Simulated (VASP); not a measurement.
# Sc5Al3Fe3Co9 in VASP: a series of runs, part 3 of 3

VASP 6.6.1.

### Step 6. Single point, PBE

The input, INCAR:

```
SYSTEM = Sc5Al3Fe3Co9
  ALGO = Normal
  EDIFF = 1E-7
  ENCUT = 520
  GGA = PE
  ISIF = 2
  ISMEAR = -1
  ISYM = 0
  LASPH = .TRUE.
  LCHARG = .FALSE.
  LREAL = Auto
  LWAVE = .FALSE.
  NBANDS = 100
  NELM = 60
  PREC = Accurate
  SIGMA = 0.0827
```

The input, KPOINTS:

```
Automatic mesh
0
Gamma
  1 1 1
  0.25 0.25 0.25
```

The input, POSCAR:

```
Sc5Al3Fe3Co9
1.0
    6.7732930000      0.1414810000     -0.1319230000
    0.1414810000      6.2815280000      0.1206830000
   -0.1319230000      0.1206830000      7.0232830000
Co Sc Al Fe
9 5 3 3
Direct
    0.5264033294      0.2306852282      0.1825046664
    0.7675423942      0.5640529329      0.0949515910
    0.1807214915      0.4732182551      0.9335749282
    0.5060884656      0.0256927266      0.5526670409
    0.7810227352      0.1953113388      0.4986823262
    0.2975676722      0.7102372101      0.6118501081
    0.8954025769      0.2245404280      0.1371573638
    0.3888365141      0.8719559627      0.2967628128
    0.0162849497      0.8315533330      0.0300079049
    0.5754772451      0.3124128327      0.8399935994
    0.4638276007      0.7651750815      0.9423904610
    0.9615125369      0.6441479798      0.6892493023
    0.1192806654      0.5342995121      0.2945212367
    0.6308348678      0.5557049057      0.4368463428
    0.0534275662     -0.0214526040      0.4257364098
    1.0536267812      0.1858732148      0.7691640603
    0.2296337510      0.1151543427      0.0945614468
    0.3254515683      0.3412888896      0.6050402326
    0.7625240086      0.9705876825      0.8140221634
    0.7389050603      0.9136772484      0.2255061146
```

Potentials or basis: VASP PAW PBE potentials, release 64 (Co, Sc_sv, Al, Fe).

Launch:

```console
> cat potpaw_PBE.64/Co/POTCAR potpaw_PBE.64/Sc_sv/POTCAR potpaw_PBE.64/Al/POTCAR potpaw_PBE.64/Fe/POTCAR > POTCAR
> mpirun -np 1 vasp_std > vasp.out
```

OUTCAR:

```text
SYSTEM = Sc5Al3Fe3Co9
   EDIFF = 1E-7
   ENCUT = 520
   GGA = PE
   ISIF = 2
   ISMEAR = -1
   ISYM = 0
   LASPH = .TRUE.
   LREAL = Auto
   NELM = 60
   PREC = Accurate

 ion  position               nearest neighbor table
   1  0.526  0.231  0.183-  17 2.24  20 2.41  10 2.48   7 2.53   8 2.59   5 2.76   2 2.78  14 2.86
                             4 2.87
   2  0.768  0.564  0.095-   7 2.27  20 2.41   9 2.47  11 2.55  14 2.61  13 2.71  10 2.76   1 2.78
                             3 3.10  12 3.22
   3  0.181  0.473  0.934-  16 2.35  12 2.42  17 2.49   9 2.59  13 2.62  18 2.69  11 2.71   6 2.82
                             7 2.92  10 2.93   2 3.10
   4  0.506  0.026  0.553-   8 2.21   5 2.22  18 2.33  19 2.48   6 2.52  10 2.79   1 2.87  20 2.93
                            11 3.17  14 3.18  15 3.19
   5  0.781  0.195  0.499-   4 2.22  15 2.33  14 2.46  19 2.59  16 2.60  20 2.67   7 2.69   1 2.76
                            10 2.92
   6  0.298  0.710  0.612-  18 2.32  12 2.41   8 2.51   4 2.52  11 2.58  15 2.59  14 2.77  13 2.78
                             3 2.82
   7  0.895  0.225  0.137-   2 2.27  20 2.34  17 2.37   1 2.53  15 2.67   5 2.69   9 2.71  13 2.76
                            16 2.85   3 2.92  19 2.96  10 2.97
   8  0.389  0.872  0.297-   4 2.21  17 2.26  20 2.47   6 2.51  15 2.55   1 2.59  14 2.66  11 2.66
                            13 2.86   9 3.11
   9  0.016  0.832  0.030-  19 2.37  17 2.39  20 2.42   2 2.47   3 2.59  13 2.64   7 2.71  12 2.73
[... 19 lines left out ...]
  19  0.763  0.971  0.814-   9 2.37  10 2.46  16 2.46   4 2.48   5 2.59  12 2.60  11 2.62  20 2.91
                             7 2.96
  20  0.739  0.914  0.226-   7 2.34   1 2.41   2 2.41   9 2.42   8 2.47  15 2.56   5 2.67  14 2.79
                            11 2.88  19 2.91   4 2.93

IMPORTANT INFORMATION: All symmetrisations will be switched off!
NOSYMM: (Re-)initialisation of all symmetry stuff for point group C_1.

----------------------------------------------------------------------------------------

                                     Primitive cell

  volume of cell :     298.4640

  direct lattice vectors                    reciprocal lattice vectors
     6.773293000  0.141481000 -0.131923000     0.147764522 -0.003382593  0.002833683
[... 126 lines left out ...]
   IVDW    =     0    specifies the selected vdW correction
   LEPSILON=     F    determine dielectric tensor
   LRPA    =     F    only Hartree local field effects (RPA)
 non-spin polarized calculation
  energy-cutoff  :      520.00
  volume of cell :      298.46
 maximum number of plane-waves:      8036
 NGX is ok and might be reduce to    50
   NGX = 25   NGY = 23   NGZ = 27

 number of electron     169.0000005 magnetization

 Free energy of the ion-electron system (eV)
  ---------------------------------------------------
  ext. energy  EPLUGINS =         0.00000000
  ---------------------------------------------------
  free energy    TOTEN  =      -128.83623800 eV

  energy without entropy =     -128.18403556  energy(sigma->0) =     -128.51013678

 E-fermi :   6.4706     XC(G=0): -11.5058

 val. band max:        6.4329403857   @ k =   0.2500   0.2500   0.2500
 cond. band min:       6.5247980246   @ k =   0.2500   0.2500   0.2500
 fundamental gap:      0.0918576389
 Fermi energy:         6.4705715837

 k-point     1 :       0.2500    0.2500    0.2500
  band No.  band energies     occupation
      1     -42.7004      2.00000
      2     -42.5666      2.00000
      3     -42.5606      2.00000
      4     -42.3915      2.00000
      5     -42.0505      2.00000
      6     -21.4489      2.00000
[... 88 lines left out ...]
     95       7.4513      0.00001
     96       7.5376      0.00000
 [bands above 96 left out]

------------------------ aborting loop because EDIFF is reached ----------------------------------------

  FORCE on cell =-STRESS in cart. coord.  units (eV):
  Direction    XX          YY          ZZ          XY          YZ          ZX
  --------------------------------------------------------------------------------------
  -------------------------------------------------------------------------------------
  Total       -2.8874978     -9.9510033     -9.5266050      3.2454996      2.3694715      6.4090820
  in kB      -15.5003085    -53.4177455    -51.1395430     17.4220897     12.7195037     34.4044416
  external PRESSURE =     -40.0191990 kB  Pullay stress =       0.0000000 kB

 VOLUME and BASIS-vectors are now :
 -----------------------------------------------------------------------------
  energy-cutoff  :      520.00
  volume of cell :      298.46
      direct lattice vectors                 reciprocal lattice vectors
     6.773293000  0.141481000 -0.131923000     0.147764522 -0.003382593  0.002833683
     0.141481000  6.281528000  0.120683000    -0.003382593  0.159326941 -0.002801296
    -0.131923000  0.120683000  7.023283000     0.002833683 -0.002801296  0.142484917

 POSITION                                       TOTAL-FORCE (eV/Angst)
 -----------------------------------------------------------------------------------
      3.57404      1.54556      1.24018         1.622430      0.148226      1.773302
      5.26607      3.66317      0.63369         0.525412      0.547246     -0.428691
      1.16787      3.11077      6.59003         0.412461     -0.051170      0.050306
      3.35861      0.29969      3.81787        -0.529330      0.386024      0.399968
      5.25194      1.39754      3.42292         0.482042     -0.047292      0.187806
      2.03528      4.57732      4.34365        -0.039997     -0.199710     -0.663573
[... 12 lines left out ...]
      5.19473      6.30290      5.73365         0.196069     -0.421406     -0.134122
      5.10434      5.87105      1.59658        -0.258980     -0.017264     -0.239139
 -----------------------------------------------------------------------------------
    total drift:                               -0.002746     -0.002630      0.002661

  FREE ENERGIE OF THE ION-ELECTRON SYSTEM (eV)
  ---------------------------------------------------
  free  energy   TOTEN  =      -128.8362380033 eV

  energy  without entropy=     -128.1840355556  energy(sigma->0) =     -128.51013678
```

Run time: 5.1 min. Hardware: 1 thread of Intel Xeon Platinum 8488C (Sapphire Rapids), shared host; peak memory 0.35 GiB.

What came out:

```yaml
Free_energy: -128.8362 eV
Pressure: -4.0 GPa
Largest_force: 2.408 eV/Å
Band_gap_on_the_k_mesh: zero (an odd number of electrons rules out a gap without spin polarisation)
```

Forces in eV/Å, atoms in the order of the input:
```
Co   1.622  0.148  1.773
Co   0.525  0.547 -0.429
Co   0.412 -0.051  0.050
Co  -0.529  0.386  0.400
Co   0.482 -0.047  0.188
Co  -0.040 -0.200 -0.664
Co  -0.577 -0.604 -0.370
Co  -0.014 -0.526  0.303
Co   0.131  0.512  0.143
Sc   0.491 -0.091  0.748
Sc  -0.259  0.471  0.280
Sc  -0.394  0.178  1.242
Sc   0.466 -0.564 -0.014
Sc  -1.189  0.055 -0.992
Al   0.790  0.253 -0.662
Al  -0.996 -0.749 -0.535
Al  -0.501  0.780 -0.108
Fe  -0.358 -0.059 -0.981
Fe   0.196 -0.421 -0.134
Fe  -0.259 -0.017 -0.239
```

Stress tensor (GPa, compression positive):
```
-1.55  1.74  3.44
 1.74 -5.34  1.27
 3.44  1.27 -5.11
```

Caveat: the k points lie up to 1.00 Å⁻¹ apart, too coarse for converged energies and pressures of a metal; the atoms stand as in a frame of molecular dynamics; the run has no spin polarisation. Spin polarisation is off, so any magnetic state and its effect on volume and gap are missing.

### Step 7. Overview

```tsv
cell	smearing	gap on the mesh (eV)	pressure (GPa)	largest force (eV/Å)
as given, atomic positions A	fermi-dirac 0.2077 eV	none	-4.1	2.72
as given, atomic positions B	fermi-dirac 0.2077 eV	none	0.5	3.84
as given, atomic positions C	fermi-dirac 0.2077 eV	none	4.5	5.01
as given, atomic positions D	fermi-dirac 0.0827 eV	none	-0.5	2.43
as given, atomic positions E	fermi-dirac 0.0827 eV	none	-4.0	2.41
```

Alike in all rows: task single point; level PBE; potentials or basis VASP PAW PBE potentials, release 64 (Co, Sc_sv, Al, Fe); no spin polarisation; k mesh 1 × 1 × 1, shifted; cutoff (eV) 520.

Caveats: all runs use coarse meshes; the atoms stand as in a frame of molecular dynamics; the run has no spin polarisation; atoms lie so close that the PAW spheres overlap strongly, which falsifies energies and pressures (at least some runs).

Total energies depend on the potentials used, so only differences within one code and one set of settings carry meaning.
